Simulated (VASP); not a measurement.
Calculation: vdW-DF2, VASP's PBE PAW potentials (set 64) (plane waves; VASP).

The input files of a VASP run:

File POSCAR:
```
CsPbBr3
6.2102380
  0.9999999324   0.0000000000   0.0000000000
  0.0000000000   0.9999999324   0.0000000000
  0.0000000000   0.0000000000   0.9999999324
Cs Pb Br
1 1 3
direct
  0.0000000000   0.0000000000   0.0000000000
  0.5000000000   0.5000000000   0.5000000000
  0.5000000000   0.0000000000   0.5000000000
  0.0000000000   0.5000000000   0.5000000000
  0.5000000000   0.5000000000   0.0000000000
```

INCAR:
```
AGGAC = 0.0
ALGO = Normal
EDIFF = 1E-7
ENCUT = 520
GGA = ML
ISIF = 2
ISMEAR = 0
LASPH = .TRUE.
LCHARG = .FALSE.
LMAXMIX = 4
LREAL = .FALSE.
LUSE_VDW = .TRUE.
LWAVE = .FALSE.
NELM = 100
PREC = Accurate
SIGMA = 0.05
SYSTEM = CsPbBr3
ZAB_VDW = -1.8867
```

File KPOINTS:
```
Automatic mesh
0
Gamma
4 4 4
0 0 0
```

POTCAR, in this order: Cs_sv Pb_d Br (PBE.64 set). Program: vasp_std.

What VASP printed:

File OSZICAR:
```
       N       E                     dE             d eps       ncg     rms          rms(c)
DAV:   1     0.405607651174E+03    0.40561E+03   -0.18083E+04   520   0.145E+03
DAV:   2     0.439569777158E+02   -0.36165E+03   -0.35367E+03   636   0.319E+02
DAV:   3    -0.411804067004E+01   -0.48075E+02   -0.47466E+02   614   0.126E+02
DAV:   4    -0.609380219862E+01   -0.19758E+01   -0.19698E+01   648   0.353E+01
DAV:   5    -0.614692440336E+01   -0.53122E-01   -0.53089E-01   646   0.460E+00    0.369E+00
DAV:   6    -0.516989054591E+01    0.97703E+00   -0.18127E+00   718   0.141E+01    0.176E+00
DAV:   7    -0.505565520671E+01    0.11424E+00   -0.72388E-01   716   0.464E+00    0.976E-01
DAV:   8    -0.504736844674E+01    0.82868E-02   -0.97942E-02   588   0.226E+00    0.252E-01
DAV:   9    -0.504413490470E+01    0.32335E-02   -0.17203E-02   734   0.889E-01    0.108E-01
DAV:  10    -0.504437914896E+01   -0.24424E-03   -0.14700E-03   576   0.245E-01    0.514E-02
DAV:  11    -0.504449293975E+01   -0.11379E-03   -0.26635E-04   596   0.154E-01    0.797E-03
DAV:  12    -0.504449795124E+01   -0.50115E-05   -0.18018E-05   668   0.341E-02    0.421E-03
DAV:  13    -0.504449806565E+01   -0.11441E-06   -0.26370E-06   706   0.148E-02    0.119E-03
DAV:  14    -0.504449818069E+01   -0.11504E-06   -0.51103E-07   496   0.614E-03    0.439E-04
DAV:  15    -0.504449815758E+01    0.23109E-07   -0.26564E-08   378   0.137E-03
   1 F= -.50444982E+01 E0= -.50444982E+01  d E =-.577403E-15
```

OUTCAR:
```
------------------------ aborting loop because EDIFF is reached ----------------------------------------
  FORCE on cell =-STRESS in cart. coord.  units (eV):
  Direction    XX          YY          ZZ          XY          YZ          ZX
  --------------------------------------------------------------------------------------
  Total       -1.4439540     -1.4439540     -1.4439540     -0.0000000     -0.0000000     -0.0000000
  in kB       -9.6591584     -9.6591584     -9.6591584     -0.0000000     -0.0000000     -0.0000000
  external PRESSURE =      -9.6591584 kB  Pullay stress =       0.0000000 kB
  volume of cell :      239.51
      direct lattice vectors                 reciprocal lattice vectors
     6.210237580  0.000000000  0.000000000     0.161024435  0.000000000  0.000000000
     0.000000000  6.210237580  0.000000000     0.000000000  0.161024435  0.000000000
     0.000000000  0.000000000  6.210237580     0.000000000  0.000000000  0.161024435
 POSITION                                       TOTAL-FORCE (eV/Angst)
 -----------------------------------------------------------------------------------
      0.00000      0.00000      0.00000         0.000000      0.000000      0.000000
      3.10512      3.10512      3.10512         0.000000      0.000000      0.000000
      3.10512      0.00000      3.10512         0.000000      0.000000      0.000000
      0.00000      3.10512      3.10512         0.000000      0.000000      0.000000
      3.10512      3.10512      0.00000         0.000000      0.000000      0.000000
 -----------------------------------------------------------------------------------
    total drift:                                0.000000     -0.000000     -0.000000
  FREE ENERGIE OF THE ION-ELECTRON SYSTEM (eV)
  ---------------------------------------------------
  free  energy   TOTEN  =        -5.0444981576 eV

  energy  without entropy=       -5.0444981576  energy(sigma->0) =       -5.04449816
```
(Selected blocks of OUTCAR.)

The compound is CsPbBr3 in the cubic perovskite structure, the ideal cubic form; the compound distorts at low or room temperature. This cell is one point of a volume scan, at 1.06 of the reference volume.
